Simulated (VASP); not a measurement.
# PtI3 (Im-3m) in VASP: further runs

The runs below take PtI3 through single point, with PBE.

Everything below comes from runs of VASP 6.6.1. Logs are shortened: lines on timing, memory, paths and dates and some standing lists are left out, and cuts for length are marked.

### Step 1. The cell of the first run

It takes space group Im-3m (No. 229, cubic). The conventional cell has a = 6.290 Å, b = 6.290 Å, c = 6.290 Å, α = 90.00°, β = 90.00°, γ = 90.00°. Pt (site symmetry m-3m) has 6 I at 3.14 Å within 4.1 Å. I (site symmetry 4/mmm) has 2 Pt at 3.14 Å and 4 I at 3.14 Å within 4.1 Å.

The cell was generated, and may not be a known phase.

### Step 2. Single point, PBE

Contents of INCAR:

```
SYSTEM = PtI3
PREC     = Accurate       ! precision mode
ENCUT    = 500            ! plane-wave cutoff, eV
EDIFF    = 1E-6           ! SCF threshold, eV
ISMEAR   = 0              ! smearing method
SIGMA    = 0.1            ! smearing width, eV
LREAL    = .False.        ! projectors in reciprocal space
LASPH    = .True.         ! aspherical terms in the spheres
NELM     = 120            ! most SCF steps
ALGO     = Normal         ! electronic algorithm
ISIF     = 2              ! what is computed and relaxed
LWAVE    = .False.        ! write WAVECAR
LCHARG   = .False.        ! write CHGCAR
GGA      = PE             ! functional
NBANDS   = 24             ! bands
GGA_COMPAT= .False.
```

Contents of KPOINTS:

```
Automatic mesh
0
Gamma
  10 10 10
  0 0 0
```

Contents of POSCAR:

```
PtI3
1.0
   -3.1449799364      3.1449799364      3.1449799364
    3.1449799364     -3.1449799364      3.1449799364
    3.1449799364      3.1449799364     -3.1449799364
Pt I
1 3
Direct
    0.0000000000      0.0000000000      0.0000000000
    0.0000000000      0.5000000000      0.5000000000
    0.5000000000      0.0000000000      0.5000000000
    0.5000000000      0.5000000000      0.0000000000
```

Potentials or basis: VASP PAW PBE potentials, release 64 (Pt, I).

Run with:

```sh
> cat potpaw_PBE.64/Pt/POTCAR potpaw_PBE.64/I/POTCAR > POTCAR
> mpirun -np 1 vasp_std > vasp.out
```

OUTCAR:

```text
SYSTEM = PtI3
   PREC = Accurate
   ENCUT = 500
   EDIFF = 1E-6
   ISMEAR = 0
   LREAL = .False.
   LASPH = .True.
   NELM = 120
   ISIF = 2
   GGA = PE

 ion  position               nearest neighbor table
   1  0.000  0.000  0.000-   2 3.14   3 3.14   4 3.14   2 3.14   3 3.14   4 3.14
   2  0.000  0.500  0.500-   1 3.14   3 3.14   4 3.14   1 3.14   4 3.14   3 3.14
   3  0.500  0.000  0.500-   1 3.14   2 3.14   4 3.14   4 3.14   1 3.14   2 3.14
   4  0.500  0.500  0.000-   1 3.14   2 3.14   3 3.14   3 3.14   2 3.14   1 3.14

  LATTYP: Found a body centered cubic cell.
 ALAT       =     6.2899598728

  Lattice vectors:

 A1 = (  -3.1449799364,   3.1449799364,   3.1449799364)
 A2 = (   3.1449799364,  -3.1449799364,   3.1449799364)
 A3 = (   3.1449799364,   3.1449799364,  -3.1449799364)

Analysis of symmetry for initial positions (statically):
=====================================================================
 Subroutine PRICEL returns:
 Original cell was already a primitive cell.

 Routine SETGRP: Setting up the symmetry group for a
 body centered cubic supercell.

 Subroutine GETGRP returns: Found 48 space group operations
 (whereof 48 operations were pure point group operations)
 out of a pool of 48 trial point group operations.

The static configuration has the point symmetry O_h .

Analysis of symmetry for dynamics (positions and initial velocities):
=====================================================================
 Subroutine PRICEL returns:
 Original cell was already a primitive cell.

 Routine SETGRP: Setting up the symmetry group for a
 body centered cubic supercell.

 Subroutine GETGRP returns: Found 48 space group operations
 (whereof 48 operations were pure point group operations)
 out of a pool of 48 trial point group operations.

The dynamic configuration has the point symmetry O_h .

 Subroutine INISYM returns: Found 48 space group operations
 (whereof 48 operations are pure point group operations),
 and found     1 'primitive' translations

----------------------------------------------------------------------------------------

                                     Primitive cell

  volume of cell :     124.4267

  direct lattice vectors                    reciprocal lattice vectors
    -3.144979936  3.144979936  3.144979936     0.000000000  0.158983526  0.158983526
     3.144979936 -3.144979936  3.144979936     0.158983526  0.000000000  0.158983526
     3.144979936  3.144979936 -3.144979936     0.158983526  0.158983526  0.000000000

  length of vectors
[... 88 lines left out ...]
   EDIFFG = 0.1E-04   stopping-criterion for IOM
   NSW    =      0    number of steps for IOM
   IBRION =     -1    ionic relax: 0-MD 1-quasi-New 2-CG
   NFREE  =      0    steps in history (QN), initial steepest desc. (CG)
   ISIF   =      2    stress and relaxation
   ISYM   =      2    0-nonsym 1-usesym 2-fastsym
   POTIM  = 0.5000    time-step for ionic-motion
   TEBEG  =    0.0;   TEEND  =   0.0 temperature during run
   PSTRESS=    0.0 pullay stress
   NELECT =      31.0000    total number of electrons
   NUPDOWN=      -1.0000    fix difference up-down
   EMIN   =  10.00;   EMAX   =-10.00  energy-range for DOS
   EFERMI =   0.00;   METHOD = LEGACY
   ISMEAR =     0;   SIGMA  =   0.10  broadening in eV -4-tet -1-fermi 0-gaus
   EFERMI_NEDOS =   21; number of points for ismear=-14 and -15
   IALGO  =     38    algorithm
   IMIX   =      4    mixing-type and parameters
     AMIX     =   0.40;   BMIX     =  1.00
     AMIX_MAG =   1.60;   BMIX_MAG =  1.00
  volume/ion in A,a.u.               =      31.11       209.92
  Fermi-wavevector in a.u.,A,eV,Ry     =   1.030127  1.946658 14.437986  1.061162
  Thomas-Fermi vector in A             =   2.164210
   LORBIT       =      0    0 simple, 1 ext, 2 COOP (PROOUT), +10 PAW based schemes
   GGA     = PE    functional components
   LHFCALC =     F    Hartree Fock is set to
   AEXX    =    0.0000 exact exchange contribution
   IVDW    =     0    specifies the selected vdW correction
   LEPSILON=     F    determine dielectric tensor
   LRPA    =     F    only Hartree local field effects (RPA)
 non-spin polarized calculation
 Gauss-broadening in eV      SIGMA  =   0.10
  energy-cutoff  :      500.00
  volume of cell :      124.43
 maximum number of plane-waves:      3252
   NGX = 19   NGY = 19   NGZ = 19

 number of electron      30.9999992 magnetization

 Free energy of the ion-electron system (eV)
  ---------------------------------------------------
  ext. energy  EPLUGINS =         0.00000000
  ---------------------------------------------------
  free energy    TOTEN  =        -7.93863646 eV

  energy without entropy =       -7.90135087  energy(sigma->0) =       -7.91999367

 E-fermi :   5.8596     XC(G=0):  -9.4557

 val. band max:        5.8541148344   @ k =  -0.4000   0.5000   0.1000
 cond. band min:       5.8613796257   @ k =  -0.3000   0.4000   0.1000
 fundamental gap:      0.0072647913
 Fermi energy:         5.8596498692

 k-point     1 :       0.0000    0.0000    0.0000
  band No.  band energies     occupation
      1      -9.0941      2.00000
      2      -6.6565      2.00000
      3      -6.6565      2.00000
      4       0.4320      2.00000
      5       0.4320      2.00000
      6       0.4320      2.00000
[... 637 lines left out ...]
     23      13.3429      0.00000
     24      13.4303      0.00000

 [... further k-points ...]

------------------------ aborting loop because EDIFF is reached ----------------------------------------

  FORCE on cell =-STRESS in cart. coord.  units (eV):
  Direction    XX          YY          ZZ          XY          YZ          ZX
  --------------------------------------------------------------------------------------
  -------------------------------------------------------------------------------------
  Total       -0.0477093     -0.0477093     -0.0477093      0.0000000     -0.0000000      0.0000000
  in kB       -0.6143277     -0.6143277     -0.6143277      0.0000000     -0.0000000      0.0000000
  external PRESSURE =      -0.6143277 kB  Pullay stress =       0.0000000 kB

 VOLUME and BASIS-vectors are now :
 -----------------------------------------------------------------------------
  energy-cutoff  :      500.00
  volume of cell :      124.43
      direct lattice vectors                 reciprocal lattice vectors
    -3.144979936  3.144979936  3.144979936     0.000000000  0.158983526  0.158983526
     3.144979936 -3.144979936  3.144979936     0.158983526  0.000000000  0.158983526
     3.144979936  3.144979936 -3.144979936     0.158983526  0.158983526  0.000000000

 POSITION                                       TOTAL-FORCE (eV/Angst)
 -----------------------------------------------------------------------------------
      0.00000      0.00000      0.00000        -0.000000      0.000000      0.000000
      3.14498      0.00000      0.00000        -0.000000      0.000000     -0.000000
      0.00000      3.14498      0.00000         0.000000     -0.000000      0.000000
      0.00000      0.00000      3.14498         0.000000      0.000000      0.000000
 -----------------------------------------------------------------------------------
    total drift:                               -0.000000     -0.000000      0.000000

  FREE ENERGIE OF THE ION-ELECTRON SYSTEM (eV)
  ---------------------------------------------------
  free  energy   TOTEN  =        -7.9386364619 eV

  energy  without entropy=       -7.9013508687  energy(sigma->0) =       -7.91999367
```

Wall time 2.8 min (1 thread of Intel Xeon 8481C, shared host); peak memory 0.31 GiB.

Results:

- Free energy: -7.9386 eV
- Pressure: -0.1 GPa
- Band gap on the k mesh: zero (an odd number of electrons rules out a gap without spin polarisation)

Levels at points of the mesh, in eV from the Fermi level:
```
           k point  band 12  band 13  band 14  band 15  band 16  band 17  band 18  band 19
(0.00, 0.00, 0.00)    -1.65    -1.43    -1.43    -0.97     0.82     0.82     0.82     3.94
(0.50, 0.00, 0.00)    -1.44    -1.35    -1.27    -0.87     0.59     0.96     2.78     3.99
(0.50, 0.50, 0.50)    -1.43    -1.40    -1.40    -0.73     0.98     0.98     0.98     5.81
```

Caveat: spin-orbit coupling is left out, which moves the levels of the heavy elements; an odd number of electrons without spin polarisation forces a metal; a magnetic or distorted state may lie lower.

### Step 3. Single point, PBE

This run uses another cell than the first one, of 31.75 Å³/atom.

Contents of INCAR:

```
SYSTEM = PtI3
ALGO = Normal
EDIFF = 1E-6
ENCUT = 500
GGA = PE
GGA_COMPAT = .FALSE.
ISIF = 2
ISMEAR = 0
LASPH = .TRUE.
LCHARG = .FALSE.
LREAL = .FALSE.
LWAVE = .FALSE.
NBANDS = 24
NELM = 120
PREC = Accurate
SIGMA = 0.1
```

Contents of KPOINTS:

```
k-points
0
G
  4 4 4
  0 0 0
```

Contents of POSCAR:

```
PtI3
1.0
   -3.1664368009      3.1664368009      3.1664368009
    3.1664368009     -3.1664368009      3.1664368009
    3.1664368009      3.1664368009     -3.1664368009
Pt I
1 3
Direct
    0.0000000000      0.0000000000      0.0000000000
    0.0000000000      0.5000000000      0.5000000000
    0.5000000000      0.0000000000      0.5000000000
    0.5000000000      0.5000000000      0.0000000000
```

Potentials or basis: VASP PAW PBE potentials, release 64 (Pt, I).

Run with:

```sh
> cat potpaw_PBE.64/Pt/POTCAR potpaw_PBE.64/I/POTCAR > POTCAR
> mpirun -np 1 vasp_std > vasp.out
```

Wall time 21 s (1 thread of Intel Xeon 8481C, shared host); peak memory 0.24 GiB.

Results (log left out):

```
Free energy            : -7.6842 eV
Pressure               : -0.1 GPa
Band gap on the k mesh : zero (an odd number of electrons rules out a gap without spin polarisation)
```

Levels at points of the mesh, in eV from the Fermi level:
```csv
k point,band 12,band 13,band 14,band 15,band 16,band 17,band 18,band 19
"(0.00, 0.00, 0.00)",-1.48,-1.29,-1.29,-0.77,1.12,1.12,1.12,4.27
"(0.50, 0.00, 0.00)",-1.30,-1.21,-1.12,-0.71,0.72,1.25,2.90,4.26
"(0.50, 0.50, 0.50)",-1.29,-1.27,-1.27,-0.54,1.28,1.28,1.28,6.15
```

Caveat: spin-orbit coupling is left out, which moves the levels of the heavy elements; an odd number of electrons without spin polarisation forces a metal; a magnetic or distorted state may lie lower.

The gap in the log of VASP goes by the Fermi energy; the results here count the filled bands.